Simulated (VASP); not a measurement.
# Mn2B: convergence with the k-mesh and speed settings, part 2 of 5

A convergence test on Mn2B: the k-mesh and speed settings. The series runs use r2SCAN. The start is a cell from a database of measured crystal structures.

VASP 6.6.1; r2SCAN, spin-polarised from a ferromagnetic start; plane waves and PAW (Mn_pv, B).

Still holding for the runs below: The magnetic state follows from one typed start and may not be the lowest.

So far. Step 2 (K-mesh: 2 2 2): The series starts at -12.4952 eV an atom and -3.01 GPa, after 19 cycles in 10 s. Step 3 (K-mesh: 3 3 3): Against the run before the energy moves by -7.04 meV an atom and the pressure by -2.51 GPa, after 17 cycles in 10 s.

## 4. K-mesh: 4 4 4

Input file INCAR:

```
SYSTEM = Mn2B
PREC = Accurate
ENCUT = 420
EDIFF = 1E-06
NELM = 100
ISMEAR = -1
SIGMA = 0.05
LREAL = .FALSE.
ALGO = Normal
METAGGA = R2SCAN
LASPH = .TRUE.
NBANDS = 48
ISPIN = 2
MAGMOM = 4 4 4 4 0 0
LMAXMIX = 4
LORBIT = 11
LWAVE = .FALSE.
LCHARG = .FALSE.
KPAR = 8
ISIF = 2
```

Input file POSCAR:

```
Mn2B
1.0
   -2.5740000000      2.5740000000      2.1040000000
    2.5740000000     -2.5740000000      2.1040000000
    2.5740000000      2.5740000000     -2.1040000000
Mn B
4 2
Direct
    0.6630000000      0.1630000000      0.8260000000
    0.1630000000      0.3370000000      0.5000000000
    0.3370000000      0.8370000000      0.1740000000
    0.8370000000      0.6630000000      0.5000000000
    0.2500000000      0.2500000000      0.0000000000
    0.7500000000      0.7500000000      0.0000000000
```

Input file KPOINTS:

```
Automatic mesh
0
Gamma
4 4 4
0 0 0
```

The projector-augmented-wave data sets are Mn_pv and B (PBE family, release 64).

Run with:

```sh
> mpirun -np 8 vasp_std
```

Log:

```text
[banner, memory and clock lines left out]
running    8 mpi-ranks, on    1 nodes
[...]
[... a notice as in an earlier step ...]

 [... a notice as in an earlier step ...]

 LDA part: xc-table for (None), standard interpolation
 POSCAR, INCAR and KPOINTS ok, starting setup
[...]
entering main loop
       N       E                     dE             d eps       ncg     rms          rms(c)
DAV:   1     0.648844868327E+03    0.64884E+03   -0.27434E+04  2536   0.145E+03
DAV:   2    -0.418839279239E+02   -0.69073E+03   -0.64389E+03  2512   0.458E+02
DAV:   3    -0.899875331534E+02   -0.48104E+02   -0.46693E+02  2760   0.134E+02
DAV:   4    -0.907537317727E+02   -0.76620E+00   -0.76465E+00  2712   0.178E+01
[...]
DAV:  18    -0.749643350150E+02    0.23488E-05   -0.65569E-07  1560   0.583E-03    0.383E-03
DAV:  19    -0.749643386770E+02   -0.36620E-05   -0.42921E-07  1296   0.418E-03    0.169E-03
DAV:  20    -0.749643394266E+02   -0.74964E-06   -0.15224E-07  1296   0.218E-03
   1 F= -.74964339E+02 E0= -.74942723E+02  d E =-.432324E-01  mag=     7.3741
```

Run time: 23 s. Hardware: 8 MPI ranks of Intel Xeon 6975P-C (Granite Rapids), shared host; peak memory 1.7 GiB; 2.9 min of CPU time.

OUTCAR, selected parts (step 4):

```text
  Total       -1.4508685     -1.4508685     -1.1593962      0.0000000     -0.0000000     -0.0000000
  in kB      -41.6884560    -41.6884560    -33.3134532      0.0000000     -0.0000000     -0.0000000
  external PRESSURE =     -38.8967884 kB  Pullay stress =       0.0000000 kB

 POSITION                                       TOTAL-FORCE (eV/Angst)
 -----------------------------------------------------------------------------------
      0.83912      3.41312     -0.00000         0.156415      0.156415     -0.000000
      1.73488      0.83912      0.00000        -0.156415      0.156415      0.000000
      1.73488     -0.83912      2.10400        -0.156415     -0.156415      0.000000
      0.83912      1.73488      2.10400         0.156415     -0.156415     -0.000000
      0.00000      0.00000      1.05200         0.000000      0.000000     -0.000000
      0.00000      0.00000      3.15600         0.000000      0.000000     -0.000000
 -----------------------------------------------------------------------------------
    total drift:                                0.000000     -0.000000     -0.000000

  FREE ENERGIE OF THE ION-ELECTRON SYSTEM (eV)
  ---------------------------------------------------
  free  energy   TOTEN  =       -74.9643394266 eV

  energy  without entropy=      -74.9211069865  energy(sigma->0) =      -74.94272321

 magnetization (x)
# of ion       s       p       d       tot
------------------------------------------
    1       -0.003  -0.023   2.008   1.982
    2       -0.003  -0.023   2.008   1.982
    3       -0.003  -0.023   2.008   1.982
    4       -0.003  -0.023   2.008   1.982
    5       -0.045  -0.149   0.000  -0.194
    6       -0.045  -0.149   0.000  -0.194
--------------------------------------------------
tot         -0.103  -0.389   8.032   7.539

[... 1 part as in an earlier step ...]

[... 2 further parts left out ...]
[key lines of the parts left out:]
E-fermi :   9.8399
```

Against the run before the energy moves by +11.80 meV an atom and the pressure by +1.64 GPa, after 20 cycles in 23 s.

## 5. K-mesh: 5 5 5

INCAR is that of step 4.

POSCAR is that of step 4.

Input file KPOINTS:

```
Automatic mesh
0
Gamma
5 5 5
0 0 0
```

Run with:

```sh
> mpirun -np 8 vasp_std
```

Log:

```text
[... set-up lines as in an earlier step ...]
 entering main loop
       N       E                     dE             d eps       ncg     rms          rms(c)
DAV:   1     0.648091993074E+03    0.64809E+03   -0.27790E+04  3472   0.146E+03
DAV:   2    -0.423423125146E+02   -0.69043E+03   -0.64634E+03  3464   0.459E+02
DAV:   3    -0.899966834698E+02   -0.47654E+02   -0.46196E+02  3792   0.134E+02
DAV:   4    -0.907476374582E+02   -0.75095E+00   -0.74949E+00  3728   0.177E+01
[...]
DAV:  14    -0.750075951771E+02    0.15274E-04   -0.74732E-06  3384   0.173E-02    0.977E-03
DAV:  15    -0.750076004871E+02   -0.53100E-05   -0.92419E-07  2256   0.690E-03    0.292E-03
DAV:  16    -0.750076013738E+02   -0.88674E-06   -0.12459E-07  1840   0.272E-03
   1 F= -.75007601E+02 E0= -.74989469E+02  d E =-.362651E-01  mag=     8.3549
```

The job ended after 24 s (8 MPI ranks; peak memory 1.7 GiB).

Parts of OUTCAR (step 5):

```text
  Total        0.5319623      0.5319623      0.3785038      0.0000000      0.0000000      0.0000000
  in kB       15.2851110     15.2851110     10.8757191      0.0000000      0.0000000      0.0000000
  external PRESSURE =      13.8153137 kB  Pullay stress =       0.0000000 kB

 POSITION                                       TOTAL-FORCE (eV/Angst)
 -----------------------------------------------------------------------------------
      0.83912      3.41312     -0.00000         0.110589      0.110589     -0.000000
      1.73488      0.83912      0.00000        -0.110589      0.110589      0.000000
      1.73488     -0.83912      2.10400        -0.110589     -0.110589      0.000000
      0.83912      1.73488      2.10400         0.110589     -0.110589      0.000000
      0.00000      0.00000      1.05200         0.000000      0.000000      0.000000
      0.00000      0.00000      3.15600         0.000000      0.000000      0.000000
 -----------------------------------------------------------------------------------
    total drift:                                0.000000     -0.000000     -0.000000

  FREE ENERGIE OF THE ION-ELECTRON SYSTEM (eV)
  ---------------------------------------------------
  free  energy   TOTEN  =       -75.0076013738 eV

  energy  without entropy=      -74.9713362620  energy(sigma->0) =      -74.98946882

 magnetization (x)
# of ion       s       p       d       tot
------------------------------------------
    1       -0.004  -0.022   2.261   2.235
    2       -0.004  -0.022   2.261   2.235
    3       -0.004  -0.022   2.261   2.235
    4       -0.004  -0.022   2.261   2.235
    5       -0.050  -0.164   0.000  -0.214
    6       -0.050  -0.164   0.000  -0.214
--------------------------------------------------
tot         -0.115  -0.415   9.043   8.513

[... 1 part as in an earlier step ...]

[... 2 further parts left out ...]
[key lines of the parts left out:]
E-fermi :   9.8912
```

Against the run before the energy moves by -7.79 meV an atom and the pressure by +5.27 GPa, after 16 cycles in 24 s.

## 6. K-mesh: 6 6 6

INCAR is that of step 5.

POSCAR is that of step 5.

Input file KPOINTS:

```
Automatic mesh
0
Gamma
6 6 6
0 0 0
```

Run with:

```sh
> mpirun -np 8 vasp_std
```

Log:

```text
[... set-up lines as in an earlier step ...]
 entering main loop
       N       E                     dE             d eps       ncg     rms          rms(c)
DAV:   1     0.642293131641E+03    0.64229E+03   -0.27686E+04  5792   0.145E+03
DAV:   2    -0.437014303035E+02   -0.68599E+03   -0.64159E+03  5768   0.456E+02
DAV:   3    -0.900052830063E+02   -0.46304E+02   -0.44922E+02  6304   0.133E+02
DAV:   4    -0.907218215662E+02   -0.71654E+00   -0.71525E+00  6328   0.173E+01
[...]
DAV:  14    -0.749966019984E+02   -0.14946E-05   -0.49921E-05  6352   0.455E-02    0.229E-02
DAV:  15    -0.749966139833E+02   -0.11985E-04   -0.15283E-05  5664   0.204E-02    0.124E-02
DAV:  16    -0.749966132724E+02    0.71084E-06   -0.75517E-06  4600   0.140E-02
   1 F= -.74996613E+02 E0= -.74976450E+02  d E =-.403275E-01  mag=     7.9763
```

The job ended after 35 s (8 MPI ranks; peak memory 1.9 GiB; 4.5 min of CPU time).

OUTCAR, selected parts (step 6):

```text
  Total       -0.0480578     -0.0480578     -0.6420634      0.0000000      0.0000000      0.0000000
  in kB       -1.3808657     -1.3808657    -18.4486954      0.0000000      0.0000000      0.0000000
  external PRESSURE =      -7.0701423 kB  Pullay stress =       0.0000000 kB

 POSITION                                       TOTAL-FORCE (eV/Angst)
 -----------------------------------------------------------------------------------
      0.83912      3.41312     -0.00000         0.148090      0.148090     -0.000000
      1.73488      0.83912      0.00000        -0.148090      0.148090     -0.000000
      1.73488     -0.83912      2.10400        -0.148090     -0.148090     -0.000000
      0.83912      1.73488      2.10400         0.148090     -0.148090      0.000000
      0.00000      0.00000      1.05200        -0.000000     -0.000000     -0.000000
      0.00000      0.00000      3.15600        -0.000000     -0.000000     -0.000000
 -----------------------------------------------------------------------------------
    total drift:                                0.000000     -0.000000     -0.000000

  FREE ENERGIE OF THE ION-ELECTRON SYSTEM (eV)
  ---------------------------------------------------
  free  energy   TOTEN  =       -74.9966132724 eV

  energy  without entropy=      -74.9562857810  energy(sigma->0) =      -74.97644953

 magnetization (x)
# of ion       s       p       d       tot
------------------------------------------
    1       -0.004  -0.022   2.163   2.137
    2       -0.004  -0.022   2.163   2.137
    3       -0.004  -0.022   2.163   2.137
    4       -0.004  -0.022   2.163   2.137
    5       -0.047  -0.158   0.000  -0.205
    6       -0.047  -0.158   0.000  -0.205
--------------------------------------------------
tot         -0.110  -0.404   8.652   8.139

[... 1 part as in an earlier step ...]

[... 2 further parts left out ...]
[key lines of the parts left out:]
E-fermi :   9.8668
```

Against the run before the energy moves by +2.17 meV an atom and the pressure by -2.09 GPa, after 16 cycles in 35 s.

## 7. K-mesh: 8 8 8

INCAR is that of step 6.

POSCAR is that of step 6.

Input file KPOINTS:

```
Automatic mesh
0
Gamma
8 8 8
0 0 0
```

Run with:

```sh
> mpirun -np 8 vasp_std
```

Log:

```text
[... set-up lines as in an earlier step ...]
 entering main loop
       N       E                     dE             d eps       ncg     rms          rms(c)
DAV:   1     0.647614603122E+03    0.64761E+03   -0.27668E+04 11472   0.146E+03
DAV:   2    -0.425760941274E+02   -0.69019E+03   -0.64596E+03 11360   0.457E+02
DAV:   3    -0.899884597232E+02   -0.47412E+02   -0.45967E+02 12400   0.134E+02
DAV:   4    -0.907344070488E+02   -0.74595E+00   -0.74461E+00 12368   0.177E+01
[...]
DAV:  17    -0.749971285046E+02   -0.21477E-05   -0.68408E-07  6040   0.611E-03    0.271E-03
DAV:  18    -0.749971262665E+02    0.22381E-05   -0.18161E-07  5864   0.271E-03    0.948E-04
DAV:  19    -0.749971255992E+02    0.66728E-06   -0.36518E-08  5840   0.131E-03
   1 F= -.74997126E+02 E0= -.74977871E+02  d E =-.385082E-01  mag=     7.8089
```

Elapsed: 74 s, on 8 MPI ranks; peak memory 2.4 GiB; 9.8 min of CPU time.

From OUTCAR (step 7):

```text
  Total       -0.3966405     -0.3966405     -0.9174376      0.0000000      0.0000000      0.0000000
  in kB      -11.3968497    -11.3968497    -26.3611472      0.0000000      0.0000000      0.0000000
  external PRESSURE =     -16.3849489 kB  Pullay stress =       0.0000000 kB

 POSITION                                       TOTAL-FORCE (eV/Angst)
 -----------------------------------------------------------------------------------
      0.83912      3.41312     -0.00000         0.165323      0.165323     -0.000000
      1.73488      0.83912      0.00000        -0.165323      0.165323     -0.000000
      1.73488     -0.83912      2.10400        -0.165323     -0.165323      0.000000
      0.83912      1.73488      2.10400         0.165323     -0.165323     -0.000000
      0.00000      0.00000      1.05200         0.000000      0.000000     -0.000000
      0.00000      0.00000      3.15600         0.000000     -0.000000     -0.000000
 -----------------------------------------------------------------------------------
    total drift:                                0.000000     -0.000000     -0.000000

  FREE ENERGIE OF THE ION-ELECTRON SYSTEM (eV)
  ---------------------------------------------------
  free  energy   TOTEN  =       -74.9971255992 eV

  energy  without entropy=      -74.9586173890  energy(sigma->0) =      -74.97787149

 magnetization (x)
# of ion       s       p       d       tot
------------------------------------------
    1       -0.004  -0.023   2.120   2.094
    2       -0.004  -0.023   2.120   2.094
    3       -0.004  -0.023   2.120   2.094
    4       -0.004  -0.023   2.120   2.094
    5       -0.047  -0.154   0.000  -0.201
    6       -0.047  -0.154   0.000  -0.201
--------------------------------------------------
tot         -0.108  -0.400   8.481   7.973

[... 1 part as in an earlier step ...]

[... 2 further parts left out ...]
[key lines of the parts left out:]
E-fermi :   9.8693
```

Against the run before the energy moves by -0.24 meV an atom and the pressure by -0.93 GPa, after 19 cycles in 74 s.

## 8. K-mesh: 10 10 10

INCAR is that of step 7.

POSCAR is that of step 7.

Input file KPOINTS:

```
Automatic mesh
0
Gamma
10 10 10
0 0 0
```

Run with:

```sh
> mpirun -np 8 vasp_std
```

Log:

```text
[... set-up lines as in an earlier step ...]
 entering main loop
       N       E                     dE             d eps       ncg     rms          rms(c)
DAV:   1     0.649311533408E+03    0.64931E+03   -0.27688E+04 19800   0.146E+03
DAV:   2    -0.426368448960E+02   -0.69195E+03   -0.64768E+03 19616   0.458E+02
DAV:   3    -0.899869117431E+02   -0.47350E+02   -0.45897E+02 21408   0.134E+02
DAV:   4    -0.907311021579E+02   -0.74419E+00   -0.74271E+00 21288   0.176E+01
[...]
DAV:  15    -0.749987346266E+02   -0.13398E-04   -0.73667E-06 19104   0.160E-02    0.876E-03
DAV:  16    -0.749987361485E+02   -0.15219E-05   -0.21845E-06 11400   0.837E-03    0.491E-03
DAV:  17    -0.749987352671E+02    0.88135E-06   -0.73358E-07 10176   0.462E-03
   1 F= -.74998735E+02 E0= -.74979433E+02  d E =-.386039E-01  mag=     7.9863
```

It took 89 s on 8 MPI ranks; peak memory 3 GiB; 12 min of CPU time.

OUTCAR, selected parts (step 8):

```text
  Total       -0.0349158     -0.0349158     -0.6185055      0.0000000      0.0000000      0.0000000
  in kB       -1.0032518     -1.0032518    -17.7717972      0.0000000      0.0000000      0.0000000
  external PRESSURE =      -6.5927669 kB  Pullay stress =       0.0000000 kB

 POSITION                                       TOTAL-FORCE (eV/Angst)
 -----------------------------------------------------------------------------------
      0.83912      3.41312     -0.00000         0.146675      0.146675     -0.000000
      1.73488      0.83912      0.00000        -0.146675      0.146675      0.000000
      1.73488     -0.83912      2.10400        -0.146675     -0.146675      0.000000
      0.83912      1.73488      2.10400         0.146675     -0.146675      0.000000
      0.00000      0.00000      1.05200        -0.000000      0.000000      0.000000
      0.00000      0.00000      3.15600        -0.000000      0.000000      0.000000
 -----------------------------------------------------------------------------------
    total drift:                                0.000000     -0.000000     -0.000000

  FREE ENERGIE OF THE ION-ELECTRON SYSTEM (eV)
  ---------------------------------------------------
  free  energy   TOTEN  =       -74.9987352671 eV

  energy  without entropy=      -74.9601313344  energy(sigma->0) =      -74.97943330

 magnetization (x)
# of ion       s       p       d       tot
------------------------------------------
    1       -0.004  -0.022   2.165   2.139
    2       -0.004  -0.022   2.165   2.139
    3       -0.004  -0.022   2.165   2.139
    4       -0.004  -0.022   2.165   2.139
    5       -0.047  -0.157   0.000  -0.205
    6       -0.047  -0.157   0.000  -0.205
--------------------------------------------------
tot         -0.110  -0.403   8.660   8.148

[... 1 part as in an earlier step ...]

[... 2 further parts left out ...]
[key lines of the parts left out:]
E-fermi :   9.8755
```

Against the run before the energy moves by -0.26 meV an atom and the pressure by +0.98 GPa, after 17 cycles in 89 s.

## 9. K-mesh: 13 13 13

INCAR is that of step 8.

POSCAR is that of step 8.

Input file KPOINTS:

```
Automatic mesh
0
Gamma
13 13 13
0 0 0
```

Run with:

```sh
> mpirun -np 8 vasp_std
```

Log:

```text
[... set-up lines as in an earlier step ...]
 entering main loop
       N       E                     dE             d eps       ncg     rms          rms(c)
DAV:   1     0.645320757959E+03    0.64532E+03   -0.27691E+04 37952   0.146E+03
DAV:   2    -0.428632112881E+02   -0.68818E+03   -0.64390E+03 37720   0.457E+02
DAV:   3    -0.899895197000E+02   -0.47126E+02   -0.45691E+02 41208   0.134E+02
DAV:   4    -0.907310085052E+02   -0.74149E+00   -0.74005E+00 40904   0.176E+01
[...]
DAV:  17    -0.749974915702E+02   -0.19520E-05   -0.18588E-06 22224   0.869E-03    0.356E-03
DAV:  18    -0.749974886186E+02    0.29516E-05   -0.46355E-07 19728   0.394E-03    0.124E-03
DAV:  19    -0.749974883316E+02    0.28702E-06   -0.82255E-08 19392   0.200E-03
   1 F= -.74997488E+02 E0= -.74977213E+02  d E =-.405508E-01  mag=     7.9788
```

Wall time 3.2 min (8 MPI ranks); peak memory 4.6 GiB.

Parts of OUTCAR (step 9):

```text
  Total       -0.0534009     -0.0534009     -0.6343554      0.0000000      0.0000000      0.0000000
  in kB       -1.5343922     -1.5343922    -18.2272188      0.0000000      0.0000000      0.0000000
  external PRESSURE =      -7.0986677 kB  Pullay stress =       0.0000000 kB

 POSITION                                       TOTAL-FORCE (eV/Angst)
 -----------------------------------------------------------------------------------
      0.83912      3.41312     -0.00000         0.143429      0.143429      0.000000
      1.73488      0.83912      0.00000        -0.143429      0.143429      0.000000
      1.73488     -0.83912      2.10400        -0.143429     -0.143429     -0.000000
      0.83912      1.73488      2.10400         0.143429     -0.143429      0.000000
      0.00000      0.00000      1.05200        -0.000000     -0.000000      0.000000
      0.00000      0.00000      3.15600        -0.000000     -0.000000      0.000000
 -----------------------------------------------------------------------------------
    total drift:                                0.000000     -0.000000     -0.000000

  FREE ENERGIE OF THE ION-ELECTRON SYSTEM (eV)
  ---------------------------------------------------
  free  energy   TOTEN  =       -74.9974883316 eV

  energy  without entropy=      -74.9569375347  energy(sigma->0) =      -74.97721293

 magnetization (x)
# of ion       s       p       d       tot
------------------------------------------
    1       -0.004  -0.022   2.163   2.137
    2       -0.004  -0.022   2.163   2.137
    3       -0.004  -0.022   2.163   2.137
    4       -0.004  -0.022   2.163   2.137
    5       -0.047  -0.157   0.000  -0.204
    6       -0.047  -0.157   0.000  -0.204
--------------------------------------------------
tot         -0.110  -0.402   8.651   8.140

[... 1 part as in an earlier step ...]

[... 2 further parts left out ...]
[key lines of the parts left out:]
E-fermi :   9.8738
```

Against the run before the energy moves by +0.37 meV an atom and the pressure by -0.05 GPa, after 19 cycles in 3.2 min.

## 10. The k-mesh series as a table

This step: convergence of r2SCAN results with the mesh; plane waves and PAW (VASP 6.6.1).

Derived from the runs above.

Differences are taken from the run with 13 13 13. Results of the series, by row:

```
 setting     status  energy less the reference (meV/atom)  pressure (GPa)  largest force difference (meV/Å)  moment (μB)  SCF cycles  wall time (s)
   2 2 2  converged                                0.9898           -3.01                             77.72        7.499          19           10.4
   3 3 3  converged                                -6.049          -5.525                             113.6        7.179          17             10
   4 4 4  converged                                 5.748           -3.89                             12.99        7.374          20             23
   5 5 5  converged                                -2.043           1.382                             32.84        8.355          16             24
   6 6 6  converged                                0.1272          -0.707                             4.661        7.976          16             35
   8 8 8  converged                               -0.1098          -1.638                             21.89        7.809          19             74
10 10 10  converged                               -0.3701         -0.6593                             3.246        7.986          17             89
13 13 13  converged                                     0         -0.7099                                 0        7.979          19            194
```

[end of part 2 of 5]

[Lines on the potential files, build, host, timing and source positions are cut from VASP's logs without a mark.]

[Logs are printed without paths, hosts, clocks, repeated set-up lines and the standing remarks that a program may print on its own settings, such as how far it seeks lower states.]

[Hosts, paths, dates, database ids (printed as entryN), source tags and the programs' standing remarks are cut or masked in the printed files.]

[A measured line is paired with the nearest computed mode of its activity, which favours agreement.]

[In band tables of VASP the shares of atoms and orbitals are scaled to a sum of 1 inside the atoms' spheres.]
